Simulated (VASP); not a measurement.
# Li3Si3Ag2 (P1) in VASP: further runs

One crystal, Li3Si3Ag2, is run at these levels: PBE; tasks: single point, molecular dynamics.

Program: VASP 6.6.1. These are calculated values, not measurements. Logs are shortened: lines on timing, memory, paths and dates and some standing lists are left out, and cuts for length are marked.

## 1. Starting point

The typed cell holds 16 atoms: a = 6.181 Å, b = 6.176 Å, c = 6.332 Å, α = 89.96°, β = 92.12°, γ = 90.71°.

The cell was built by a generator and needn't be a form met in nature.

## 2. Single point, PBE

Input file INCAR:

```
SYSTEM = Li3Si3Ag2
PREC = Accurate ; ENCUT = 520
EDIFF = 1E-6 ; ISMEAR = -1
SIGMA = 0.1 ; LREAL = Auto
LASPH = .True. ; NELM = 100
ALGO = Fast ; ISIF = 2
LWAVE = .False. ; LCHARG = .True.
GGA = PE ; LELF = .True.
LVHAR = .True. ; NBANDS = 57
```

Input file KPOINTS:

```
Automatic mesh
0
Gamma
  3 3 3
  0 0 0
```

Input file POSCAR:

```
Li3Si3Ag2
1.0
    6.1795610000     -0.0380180000     -0.1145730000
   -0.0380180000      6.1757840000      0.0020370000
   -0.1166350000      0.0020740000      6.3305950000
Si Ag Li
6 4 6
Direct
    0.2342173561      0.2485644430      0.2103015055
    0.2697045505      0.2992868542      0.7563461590
    0.7265941542      0.7346225131      0.7457540162
    0.7568790320      0.7444336654      0.2095020278
    0.2274815322      0.7822049165      0.2549589557
    0.7554192114      0.2351215780      0.7437068242
    0.9506911065      0.0032137501      0.9845458422
    0.4731123652      0.9919328624      0.4950265079
    0.5343831950      0.4887644228      0.0075595221
    0.0024299094      0.5279587367      0.5136265943
    0.9883629754      0.0303632782      0.5253306934
    0.5172573083      0.0318044865      0.0117884552
    0.5441465655      0.4825891341      0.4614808672
    0.9741045376      0.5137287030      0.9783038741
    0.7728921709      0.2701389627      0.2342965079
    0.2620259551      0.7379048287      0.7680173803
```

Potentials or basis: VASP PAW PBE potentials, release 64 (Si, Ag, Li_sv).

Started as:

```console
> cat potpaw_PBE.64/Si/POTCAR potpaw_PBE.64/Ag/POTCAR potpaw_PBE.64/Li_sv/POTCAR > POTCAR
> mpirun -np 1 vasp_std > vasp.out
```

OUTCAR:

```text
SYSTEM = Li3Si3Ag2
   PREC = Accurate
   ENCUT = 520
   EDIFF = 1E-6
   ISMEAR = -1
   LREAL = Auto
   LASPH = .True.
   NELM = 100
   ISIF = 2
   GGA = PE

 ion  position               nearest neighbor table
   1  0.234  0.249  0.210-  12 2.58   7 2.68  14 2.70   9 2.72   8 2.79  13 2.83  15 2.87  11 2.88
                             5 2.89   2 2.91  10 3.00
   2  0.270  0.299  0.756-   9 2.52  10 2.64  14 2.71  16 2.71  12 2.75  11 2.77  13 2.80   8 2.85
                             1 2.91   6 3.04   7 3.07
   3  0.727  0.735  0.746-  14 2.50   9 2.56  13 2.60   7 2.60  10 2.63   8 2.72  11 2.83  12 2.85
                             4 2.94   6 3.09   6 3.09
   4  0.757  0.744  0.210-   9 2.42   7 2.47  14 2.48  12 2.61  13 2.64  10 2.76   5 2.92   3 2.94
                             8 3.00
   5  0.227  0.782  0.255-   8 2.47  10 2.68   7 2.75  11 2.78  14 2.83  12 2.84   1 2.89   4 2.92
                             9 3.11
   6  0.755  0.235  0.744-   7 2.40  11 2.40  12 2.60  14 2.61  13 2.67   9 2.71   8 2.74  10 2.80
                             2 3.04   3 3.09   3 3.09
   7  0.951  0.003  0.985-   6 2.40   4 2.47  15 2.57   3 2.60   1 2.68  12 2.70   5 2.75  16 2.92
                            11 2.93  14 3.03   2 3.07
   8  0.473  0.992  0.495-   5 2.47  16 2.70   3 2.72   6 2.74   1 2.79   2 2.85   4 3.00  11 3.02
                            15 3.04  13 3.06  12 3.09
   9  0.534  0.489  0.008-   4 2.42  15 2.44   2 2.52   3 2.56   6 2.71  16 2.72   1 2.72  14 2.73
[... 5 lines left out ...]
  12  0.517  0.032  0.012-  15 2.54   1 2.58   6 2.60   4 2.61   7 2.70   2 2.75   9 2.82   5 2.84
                             3 2.85   8 3.09
  13  0.544  0.483  0.461-  15 2.45   3 2.60   4 2.64   6 2.67   2 2.80   1 2.83  10 2.85   9 2.87
                             8 3.06
  14  0.974  0.514  0.978-   4 2.48   3 2.50  15 2.56   6 2.61   1 2.70   2 2.71   9 2.73   5 2.83
                            10 2.96   7 3.03
  15  0.773  0.270  0.234-   9 2.44  13 2.45  12 2.54  14 2.56   7 2.57  10 2.73   1 2.87   8 3.04

  16  0.262  0.738  0.768-  10 2.57   8 2.70   2 2.71   9 2.72   7 2.92

  LATTYP: Found a triclinic cell.
 ALAT       =     6.1807399633
 B/A-ratio  =     1.0244193622
 C/A-ratio  =     0.9992171472
 COS(alpha) =     0.0007707244
 COS(beta)  =     0.0123117290
 COS(gamma) =     0.0369533470

  Lattice vectors:

 A1 = (  -6.1795610000,   0.0380180000,   0.1145730000)
 A2 = (  -0.1166350000,   0.0020740000,   6.3305950000)
 A3 = (  -0.0380180000,   6.1757840000,   0.0020370000)

Analysis of symmetry for initial positions (statically):
=====================================================================
 Subroutine PRICEL returns:
 Original cell was already a primitive cell.

 Routine SETGRP: Setting up the symmetry group for a
 triclinic supercell.

 Subroutine GETGRP returns: Found  1 space group operations
 (whereof  1 operations were pure point group operations)
 out of a pool of  2 trial point group operations.

The static configuration has the point symmetry C_1 .

Analysis of symmetry for dynamics (positions and initial velocities):
=====================================================================
 Subroutine PRICEL returns:
 Original cell was already a primitive cell.

 Routine SETGRP: Setting up the symmetry group for a
 triclinic supercell.

 Subroutine GETGRP returns: Found  1 space group operations
 (whereof  1 operations were pure point group operations)
 out of a pool of  2 trial point group operations.

The dynamic configuration has the point symmetry C_1 .

 Subroutine INISYM returns: Found  1 space group operations
 (whereof  1 operations are pure point group operations),
 and found     1 'primitive' translations

----------------------------------------------------------------------------------------

                                     Primitive cell

  volume of cell :     241.5068

  direct lattice vectors                    reciprocal lattice vectors
     6.179561000 -0.038018000 -0.114573000     0.161885211  0.000995578  0.002982250
[... 45 lines left out ...]
   NELECT =      86.0000    total number of electrons
   NUPDOWN=      -1.0000    fix difference up-down
   EMIN   =  10.00;   EMAX   =-10.00  energy-range for DOS
   EFERMI =   0.00;   METHOD = LEGACY
   ISMEAR =    -1;   SIGMA  =   0.10  broadening in eV -4-tet -1-fermi 0-gaus
   EFERMI_NEDOS =   21; number of points for ismear=-14 and -15
   IALGO  =     68    algorithm
   IMIX   =      4    mixing-type and parameters
     AMIX     =   0.40;   BMIX     =  1.00
     AMIX_MAG =   1.60;   BMIX_MAG =  1.00
  volume/ion in A,a.u.               =      15.09       101.86
  Fermi-wavevector in a.u.,A,eV,Ry     =   1.160374  2.192788 18.319795  1.346467
  Thomas-Fermi vector in A             =   2.296957
   LORBIT       =      0    0 simple, 1 ext, 2 COOP (PROOUT), +10 PAW based schemes
   GGA     = PE    functional components
   LHFCALC =     F    Hartree Fock is set to
   AEXX    =    0.0000 exact exchange contribution
   IVDW    =     0    specifies the selected vdW correction
   LEPSILON=     F    determine dielectric tensor
   LRPA    =     F    only Hartree local field effects (RPA)
 non-spin polarized calculation
 RMM-DIIS sequential band-by-band and
  energy-cutoff  :      520.00
  volume of cell :      241.51
 maximum number of plane-waves:      6529
 NGX is ok and might be reduce to    48
   NGX = 23   NGY = 23   NGZ = 23

 number of electron      86.0000002 magnetization

 Free energy of the ion-electron system (eV)
  ---------------------------------------------------
  ext. energy  EPLUGINS =         0.00000000
  ---------------------------------------------------
  free energy    TOTEN  =       -54.55842597 eV

  energy without entropy =      -54.43956922  energy(sigma->0) =      -54.49899760

 E-fermi :   6.8519     XC(G=0): -10.3432

 val. band max:        6.8272145026   @ k =   0.3333  -0.3333   0.3333
 cond. band min:       6.8561423393   @ k =   0.3333   0.3333   0.3333
 fundamental gap:      0.0289278367
 Fermi energy:         6.8518809235

 k-point     1 :       0.0000    0.0000    0.0000
  band No.  band energies     occupation
      1     -39.8936      2.00000
      2     -39.6740      2.00000
      3     -39.6010      2.00000
      4     -39.5887      2.00000
      5     -39.5277      2.00000
      6     -39.5105      2.00000
[... 801 lines left out ...]
     54      10.1139      0.00000
     55      10.2609      0.00000
 [bands above 55 left out]

------------------------ aborting loop because EDIFF is reached ----------------------------------------

  FORCE on cell =-STRESS in cart. coord.  units (eV):
  Direction    XX          YY          ZZ          XY          YZ          ZX
  --------------------------------------------------------------------------------------
  -------------------------------------------------------------------------------------
  Total        6.1612851      5.8133327      5.0916182      0.4269046      0.9184985      2.7118926
  in kB       40.8745025     38.5661563     33.7782389      2.8321221      6.0933989     17.9909322
  external PRESSURE =      37.7396326 kB  Pullay stress =       0.0000000 kB

 VOLUME and BASIS-vectors are now :
 -----------------------------------------------------------------------------
  energy-cutoff  :      520.00
  volume of cell :      241.51
      direct lattice vectors                 reciprocal lattice vectors
     6.179561000 -0.038018000 -0.114573000     0.161885211  0.000995578  0.002982250
    -0.038018000  6.175784000  0.002037000     0.000995578  0.161928902 -0.000034708
    -0.116635000  0.002074000  6.330595000     0.002929527 -0.000034086  0.158017020

 POSITION                                       TOTAL-FORCE (eV/Angst)
 -----------------------------------------------------------------------------------
      1.41338      1.52661      1.30500         0.061152      0.047837      0.331831
      1.56706      1.83965      4.75783        -0.309510     -1.146201     -0.152437
      4.37512      4.51079      4.63932        -0.105663      0.736647     -0.329435
      4.62444      4.56912      1.24107         0.147487      0.626943      1.409267
      1.34626      4.82261      1.58957        -0.345366     -0.308489     -0.725513
      4.57248      1.42488      4.62204        -1.018102      0.860599     -0.860792
[... 8 lines left out ...]
      4.73854      1.63942      1.39523         0.367823     -0.384821      0.518161
      1.50157      4.54877      4.83349         0.184740      0.319521      0.084419
 -----------------------------------------------------------------------------------
    total drift:                                0.006825     -0.000520      0.005142

  FREE ENERGIE OF THE ION-ELECTRON SYSTEM (eV)
  ---------------------------------------------------
  free  energy   TOTEN  =       -54.5584259736 eV

  energy  without entropy=      -54.4395692169  energy(sigma->0) =      -54.49899760
```

Wall time 5.1 min (1 thread of Intel Xeon 6975P-C (Granite Rapids), shared host); peak memory 0.39 GiB.

Results:

```
Free energy            : -54.5584 eV
Largest force          : 1.587 eV/Å
Band gap on the k mesh : none (metal or under the smearing width)
```

Forces on the atoms (eV/Å):
```
Si   0.061  0.048  0.332
Si  -0.310 -1.146 -0.152
Si  -0.106  0.737 -0.329
Si   0.147  0.627  1.409
Si  -0.345 -0.308 -0.726
Si  -1.018  0.861 -0.861
Ag   1.404 -0.143  0.115
Ag   0.477  0.536  0.284
Ag  -0.928 -0.144 -0.071
Ag  -0.025 -0.171 -0.267
Li   0.433 -0.427 -0.382
Li  -0.429 -0.362 -0.091
Li  -0.641  0.156  0.029
Li   0.728 -0.197  0.108
Li   0.368 -0.385  0.518
Li   0.185  0.320  0.084
```

Caveat: the cutoff is under 1.25 times the usual one of these potentials, so pressure, stress and relaxed cells hold a basis-set (Pulay) error; forces of over 1 eV/Å show positions far from the minimum, so gaps and moduli don't describe the material at rest.

## 3. Single point, PBE

Input file INCAR:

```
SYSTEM = Li3Si3Ag2
PREC = Accurate ; ENCUT = 520
EDIFF = 1E-6 ; ISMEAR = -1
SIGMA = 0.1 ; LREAL = Auto
LASPH = .TRUE. ; NELM = 60
ALGO = Fast ; ISIF = 2
LWAVE = .FALSE. ; LCHARG = .FALSE.
GGA = PE ; NBANDS = 57
```

Input file KPOINTS:

```
Automatic mesh
0
G
  3 3 3
  0 0 0
```

Input file POSCAR:

```
Li3Si3Ag2
1.0
    6.1795610000     -0.0380180000     -0.1145730000
   -0.0380180000      6.1757840000      0.0020370000
   -0.1166350000      0.0020740000      6.3305950000
Si Ag Li
6 4 6
Direct
    0.2337253267      0.2506086719      0.2110624865
    0.2676665477      0.2990198400      0.7561248597
    0.7271298144      0.7384424139      0.7455046859
    0.7592839830      0.7473001783      0.2164773127
    0.2270474459      0.7846332802      0.2532460549
    0.7516719223      0.2380010293      0.7367957513
    0.9524364297      0.0011584513      0.9847556413
    0.4741425684      0.9898540076      0.4963403288
    0.5324730720      0.4891133070      0.0079197474
    0.0012980843      0.5280869757      0.5121771354
    1.0012795244      0.0307923898      0.5161506738
    0.5089881482      0.0283164075      0.0119070354
    0.5352168986      0.4928057060      0.4586700872
    0.9890374611      0.5138371537      0.9773160821
    0.7801102770      0.2626933374      0.2429713903
    0.2635546763      0.7391911494      0.7709489420
```

Potentials or basis: VASP PAW PBE potentials, release 64 (Si, Ag, Li_sv).

Started as:

```console
> cat potpaw_PBE.64/Si/POTCAR potpaw_PBE.64/Ag/POTCAR potpaw_PBE.64/Li_sv/POTCAR > POTCAR
> mpirun -np 1 vasp_std > vasp.out
```

It took 5.8 min on 1 thread of Intel Xeon 6975P-C (Granite Rapids), shared host; peak memory 0.39 GiB.

It converged, with:

- Free energy: -54.9268 eV
- Largest force: 1.168 eV/Å
- Band gap on the k mesh: none (metal or under the smearing width)

Forces on the atoms (eV/Å):
```
Si   0.122  0.003  0.318
Si  -0.193 -1.130 -0.187
Si  -0.033  0.563 -0.235
Si   0.092  0.404  1.050
Si  -0.320 -0.340 -0.686
Si  -0.732  0.583 -0.526
Ag   1.154  0.108 -0.142
Ag   0.432  0.555  0.215
Ag  -0.536 -0.102  0.071
Ag   0.022 -0.114 -0.200
Li   0.222 -0.337 -0.065
Li  -0.188 -0.278 -0.127
Li  -0.533  0.066  0.040
Li   0.248 -0.101  0.150
Li   0.090 -0.183  0.325
Li   0.155  0.304  0.001
```

Levels at points of the mesh, in eV from the Fermi level:
```tsv
k point	band 39	band 40	band 41	band 42	band 43	band 44	band 45	band 46	band 47	band 48
(0.00, 0.00, 0.00)	-2.52	-2.45	-2.25	0.68	0.92	0.99	1.21	1.37	1.56	1.68
```

Caveat: the cutoff is under 1.25 times the usual one of these potentials, so pressure, stress and relaxed cells hold a basis-set (Pulay) error; forces of over 1 eV/Å show positions far from the minimum, so gaps and moduli don't describe the material at rest.

## 4. Single point, PBE

Input file INCAR:

```
PREC = Accurate ; ENCUT = 520
EDIFF = 1E-6 ; ISMEAR = -1
SIGMA = 0.1 ; LREAL = Auto
LASPH = T ; NELM = 80
ALGO = Fast ; ISIF = 2
LWAVE = F ; LCHARG = F
GGA = PE ; NBANDS = 57
```

Input file KPOINTS:

```
Automatic mesh
0
Gamma
  3 3 3
```

Input file POSCAR:

```
Li3Si3Ag2
1.0
    6.1795610000     -0.0380180000     -0.1145730000
   -0.0380180000      6.1757840000      0.0020370000
   -0.1166350000      0.0020740000      6.3305950000
Si Ag Li
6 4 6
Direct
    0.2335781533      0.2523769725      0.2123940416
    0.2654621966      0.2963431665      0.7555233196
    0.7275096592      0.7429464525      0.7447676849
    0.7615889644      0.7506577314      0.2247263397
    0.2259620295      0.7859749378      0.2503275153
    0.7468381173      0.2417522873      0.7296931859
    0.9545903538     -0.0005439012      0.9848758906
    0.4752715742      0.9883844505      0.4975889235
    0.5305202113      0.4893518291      0.0082550665
    0.0003381220      0.5281296115      0.5108244864
    1.0143477904      0.0282016940      0.5076681453
    0.5001492205      0.0228981482      0.0109236104
    0.5228859776      0.5021380660      0.4565311412
    1.0042169031      0.5130254674      0.9777460271
    0.7872237213      0.2546237659      0.2532749157
    0.2662186406      0.7429289538      0.7735555855
```

Started as:

```console
> cat potpaw_PBE.64/Si/POTCAR potpaw_PBE.64/Ag/POTCAR potpaw_PBE.64/Li_sv/POTCAR > POTCAR
> mpirun -np 1 vasp_std > vasp.out
```

It took 9.7 min on 1 thread of Intel Xeon 6975P-C (Granite Rapids), shared host; peak memory 0.39 GiB.

Results (log left out):

- Free energy: -55.1713 eV
- Largest force: 1.077 eV/Å
- Band gap on the k mesh: none (metal or under the smearing width)

Forces in eV/Å, atoms in the order of the input:
```
Si   0.198 -0.058  0.288
Si  -0.075 -1.053 -0.215
Si   0.046  0.359 -0.159
Si   0.031  0.221  0.705
Si  -0.257 -0.359 -0.601
Si  -0.455  0.364 -0.198
Ag   0.910  0.314 -0.347
Ag   0.349  0.536  0.087
Ag  -0.238 -0.057  0.160
Ag   0.083 -0.068 -0.102
Li   0.011 -0.237  0.241
Li   0.061 -0.161 -0.133
Li  -0.388 -0.007  0.062
Li  -0.189  0.005  0.147
Li  -0.179 -0.023  0.135
Li   0.094  0.223 -0.070
```

Levels at points of the mesh, in eV from the Fermi level:
```tsv
k point	band 39	band 40	band 41	band 42	band 43	band 44	band 45	band 46	band 47	band 48
(0.00, 0.00, 0.00)	-2.47	-2.43	-2.25	0.67	0.91	1.04	1.27	1.39	1.59	1.66
```

Caveat: the cutoff is under 1.25 times the usual one of these potentials, so pressure, stress and relaxed cells hold a basis-set (Pulay) error; forces of over 1 eV/Å show positions far from the minimum, so gaps and moduli don't describe the material at rest.

## 5. Molecular dynamics, PBE

Input file INCAR:

```
SYSTEM = Li3Si3Ag2
ALGO = Fast ; ANDERSEN_PROB = 0.0
EDIFF = 1E-5 ; ENCUT = 520
GGA = PE ; IBRION = 0
ISIF = 2 ; ISMEAR = -1
ISYM = 0 ; LASPH = .True.
LCHARG = .False. ; LREAL = Auto
LWAVE = .False. ; MDALGO = 1
NELM = 60 ; NELMIN = 4
NSW = 20 ; POTIM = 1.0
PREC = Accurate ; RANDOM_SEED = 419552 0 0
SIGMA = 0.1 ; TEBEG = 100.0
TEEND = 100.0
```

Input file KPOINTS:

```
k-points
0
Gamma
  3 3 3
  0 0 0
```

Input file POSCAR:

```
Li3Si3Ag2
1.0
    6.1795610000     -0.0380180000     -0.1145730000
   -0.0380180000      6.1757840000      0.0020370000
   -0.1166350000      0.0020740000      6.3305950000
Si Ag Li
6 4 6
Direct
    0.2348970000      0.2466550000      0.2104290000
    0.2708830000      0.2964460000      0.7561330000
    0.7257840000      0.7327690000      0.7451250000
    0.7549440000      0.7432520000      0.2062520000
    0.2269630000      0.7789310000      0.2547590000
    0.7564170000      0.2345240000      0.7482910000
    0.9499370000      0.0051800000      0.9844280000
    0.4724220000      0.9943910000      0.4939100000
    0.5356410000      0.4883080000      0.0071410000
    0.0035420000      0.5277090000      0.5148940000
    0.9799540000      0.0253640000      0.5306730000
    0.5208750000      0.0313720000      0.0106330000
    0.5461500000      0.4740210000      0.4644410000
    0.9669560000      0.5116060000      0.9805850000
    0.7696130000      0.2734590000      0.2311960000
    0.2625080000      0.7400850000      0.7659830000
```

Started as:

```console
> cat potpaw_PBE.64/Si/POTCAR potpaw_PBE.64/Ag/POTCAR potpaw_PBE.64/Li_sv/POTCAR > POTCAR
> mpirun -np 1 vasp_std > vasp.out
```

It took 23 min on 1 thread of Intel Xeon 6975P-C (Granite Rapids), shared host; peak memory 0.56 GiB.

Step by step:
| step | potential energy change (eV) | largest force (eV/Å) | pressure (GPa) | volume (Å³) | temperature (K) |
| --- | --- | --- | --- | --- | --- |
| 1 | 0.0000 | 1.8718 | 4.05 | 241.51 | 102 |
| 2 | -0.0158 | 1.8377 | 4.03 | 241.51 | 111 |
| 3 | -0.0391 | 1.7968 | 3.99 | 241.51 | 123 |
| 4 | -0.0695 | 1.7527 | 3.94 | 241.51 | 138 |
| 5 | -0.1066 | 1.7351 | 3.89 | 241.51 | 158 |
| 6 | -0.1497 | 1.7099 | 3.81 | 241.51 | 180 |
| 7 | -0.1980 | 1.6801 | 3.73 | 241.51 | 205 |
| 8 | -0.2508 | 1.6415 | 3.65 | 241.51 | 232 |
| 9 | -0.3072 | 1.5971 | 3.55 | 241.51 | 261 |
| 10 | -0.3662 | 1.5468 | 3.46 | 241.51 | 291 |
| 11 | -0.4269 | 1.4931 | 3.35 | 241.51 | 323 |
| 12 | -0.4882 | 1.4329 | 3.25 | 241.51 | 354 |
| 13 | -0.5492 | 1.3669 | 3.15 | 241.51 | 386 |
| 14 | -0.6089 | 1.2979 | 3.04 | 241.51 | 416 |
| 15 | -0.6666 | 1.2261 | 2.94 | 241.51 | 446 |
| 16 | -0.7215 | 1.1514 | 2.84 | 241.51 | 474 |
| 17 | -0.7727 | 1.0756 | 2.74 | 241.51 | 501 |
| 18 | -0.8197 | 0.9971 | 2.66 | 241.51 | 525 |
| 19 | -0.8621 | 0.9186 | 2.57 | 241.51 | 547 |
| 20 | -0.8993 | 0.8560 | 2.50 | 241.51 | 566 |

Caveat: the cutoff is under 1.25 times the usual one of these potentials, so pressure, stress and relaxed cells hold a basis-set (Pulay) error.
